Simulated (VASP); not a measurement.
Calculation: PBEsol GGA, VASP's PBE PAW potentials (set 64) (plane waves; VASP 6.6.1).

A VASP calculation is set up with these files.

File POSCAR:
```
GaSb
1
    0.0000000000     3.0544226436     3.0544226436
    3.0544226436     0.0000000000     3.0544226436
    3.0544226436     3.0544226436     0.0000000000
Ga Sb
1 1
Direct
  0.0000000000   0.0000000000   0.0000000000
  0.2500000000   0.2500000000   0.2500000000
```

**KPOINTS**
```
k-points along high-symmetry lines
15
Line-mode
Reciprocal
  0.000000   0.000000   0.000000 ! GAMMA
 -0.500000  -0.500000   0.000000 ! X

 -0.500000  -0.500000   0.000000 ! X
 -0.375000  -0.375000   0.250000 ! U

 -0.375000  -0.000000   0.375000 ! K
  0.000000   0.000000   0.000000 ! GAMMA

  0.000000   0.000000   0.000000 ! GAMMA
 -0.000000  -0.000000   0.500000 ! L

 -0.000000  -0.000000   0.500000 ! L
 -0.500000  -0.250000   0.250000 ! W

 -0.500000  -0.250000   0.250000 ! W
 -0.500000  -0.500000   0.000000 ! X
```

**INCAR**
```
# general
SYSTEM  = GaSb
PREC    = Accurate
ENCUT   = 400
LREAL   = .False.   # projection in real space or not
LASPH   = .True.   # aspherical one-centre terms
ICHARG  = 11

# electronic loop
EDIFF   = 1E-7   # SCF stop (eV)
NELM    = 100   # most electronic steps
ALGO    = Normal   # blocked Davidson
LMAXMIX = 4

# smearing
ISMEAR  = 0   # Gaussian
SIGMA   = 0.05   # width (eV)

# functional
GGA     = PS   # PBEsol

# output
LWAVE   = .False.
LCHARG  = .False.
LORBIT  = 11   # lm-projected
```

POTCAR, in this order: Ga_d Sb (PBE.64 set). Program: vasp_std. Read from the step before: CHGCAR.

What VASP printed:

File OUTCAR:
```
 ion  position               nearest neighbor table
   1  0.000  0.000  0.000-   2 2.65   2 2.65   2 2.65   2 2.65
   2  0.250  0.250  0.250-   1 2.65   1 2.65   1 2.65   1 2.65
  LATTYP: Found a face centered cubic cell.
 ALAT       =     6.1088452872
 Subroutine PRICEL returns:
 Original cell was already a primitive cell.
 Subroutine GETGRP returns: Found 24 space group operations
The static configuration has the point symmetry T_d .
The dynamic configuration has the point symmetry T_d .
 Subroutine INISYM returns: Found 24 space group operations
   k-points           NKPTS =     90   k-points in BZ     NKDIM =     90   number of bands    NBANDS=     13
   number of dos      NEDOS =    301   number of ions     NIONS =      2
   total plane-waves  NPLWV =  21952
   dimension x,y,z NGX =    28 NGY =   28 NGZ =   28
   dimension x,y,z NGXF=    56 NGYF=   56 NGZF=   56
   ions per type =               1   1
   PREC   = accura    normal or accurate (medium, high low for compatibility)
   ISTART =      0    job   : 0-new  1-cont  2-samecut
   ICHARG =     11    charge: 1-file 2-atom 10-const
   ISPIN  =      1    spin polarized calculation?
   LNONCOLLINEAR =      F non collinear calculations
   LSORBIT =      F    spin-orbit coupling
   INIWAV =      1    electr: 0-lowe 1-rand  2-diag
   ENCUT  =  400.0 eV  29.40 Ry    5.42 a.u.   7.04  7.04  7.04*2*pi/ulx,y,z
   NELM   =    100;   NELMIN=  2; NELMDL= -5     # of ELM steps
   EDIFF  = 0.1E-06   stopping-criterion for ELM
   LREAL  =      F    real-space projection
   NLSPLINE    = F    spline interpolate recip. space projectors
   LMAXMIX     =    4 max onsite mixed and CHGCAR
   VOSKOWN=      0    Vosko Wilk Nusair interpolation
   EDIFFG = 0.1E-05   stopping-criterion for IOM
   NSW    =      0    number of steps for IOM
   NBLOCK =      1;   KBLOCK =      1    inner block; outer block
   IBRION =     -1    ionic relax: 0-MD 1-quasi-New 2-CG
   NFREE  =      0    steps in history (QN), initial steepest desc. (CG)
   ISIF   =      2    stress and relaxation
   ISYM   =      2    0-nonsym 1-usesym 2-fastsym
   TEIN   =    0.0    initial temperature
   TEBEG  =    0.0;   TEEND  =   0.0 temperature during run
...
```

### OSZICAR
```
       N       E                     dE             d eps       ncg     rms          rms(c)
DAV:   1     0.708726642389E+02    0.70873E+02   -0.78971E+03  2356   0.148E+03
DAV:   2    -0.148354251918E+01   -0.72356E+02   -0.70237E+02  2555   0.279E+02
DAV:   3    -0.650345801978E+01   -0.50199E+01   -0.48986E+01  2925   0.666E+01
DAV:   4    -0.659078109150E+01   -0.87323E-01   -0.86822E-01  2756   0.972E+00
DAV:   5    -0.659332245637E+01   -0.25414E-02   -0.25411E-02  2963   0.143E+00
DAV:   6    -0.659344938828E+01   -0.12693E-03   -0.12693E-03  3321   0.281E-01
DAV:   7    -0.659344999509E+01   -0.60682E-06   -0.60681E-06  2958   0.200E-02
DAV:   8    -0.659345000226E+01   -0.71727E-08   -0.73297E-08  2181   0.254E-03
   1 F= -.65934500E+01 E0= -.65919017E+01  d E =-.309664E-02
```

**OUTCAR**
```
 val. band max:        4.7977671139   @ k =   0.0000   0.0000   0.0000

 cond. band min:       5.1318975575   @ k =   0.0000   0.0000   0.5000



 k-point     1 :       0.0000    0.0000    0.0000
  band No.  band energies     occupation
      1     -10.2284      2.00000
      2     -10.2284      2.00000
      3     -10.2284      2.00000
      4     -10.1772      2.00000
      5     -10.1772      2.00000
      6      -6.7595      2.00000
      7       4.7757      1.63996
      8       4.7757      1.63990
      9       4.7757      1.63990
     10       4.7978      1.22823
     11       7.5324      0.00000
     12       7.5324      0.00000
     13       7.5324      0.00000

 k-point     2 :      -0.0357   -0.0357    0.0000
  band No.  band energies     occupation
      1     -10.2289      2.00000
      2     -10.2279      2.00000
      3     -10.2279      2.00000
      4     -10.1773      2.00000
      5     -10.1771      2.00000
      6      -6.7418      2.00000
      7       4.1904      2.00000
      8       4.7000      1.99776
      9       4.7000      1.99776
     10       5.3696      0.00000
     11       7.4716      0.00000
     12       7.6305      0.00000
     13       7.6305      0.00000

 k-point     3 :      -0.0714   -0.0714    0.0000
  band No.  band energies     occupation
      1     -10.2308      2.00000
      2     -10.2270      2.00000
      3     -10.2270      2.00000
      4     -10.1776      2.00000
      5     -10.1770      2.00000
      6      -6.6887      2.00000
      7       3.5918      2.00000
      8       4.5010      2.00000
      9       4.5010      2.00000
     10       5.9139      0.00000
     11       7.3256      0.00000
     12       7.8965      0.00000
     13       7.8965      0.00000

 k-point     4 :      -0.1071   -0.1071    0.0000
  band No.  band energies     occupation
      1     -10.2340      2.00000
      2     -10.2255      2.00000
      3     -10.2255      2.00000
      4     -10.1782      2.00000
...
```

The density is held fixed in this step, so its total energy and stress have no physical meaning. Unless said otherwise, spin-orbit coupling is left out, though it shifts the bands of the heavy elements here.

The compound is GaSb in the zinc blende structure. It was relaxed first. Its 18 electrons fill nine bands, so the gap lies between bands 9 and 10: it is direct at Γ and only 0.022 eV wide. The smearing of 0.05 eV partly fills band 10 there, so the printed "val. band max" and "cond. band min" take it for a valence band and aren't the true band edges.
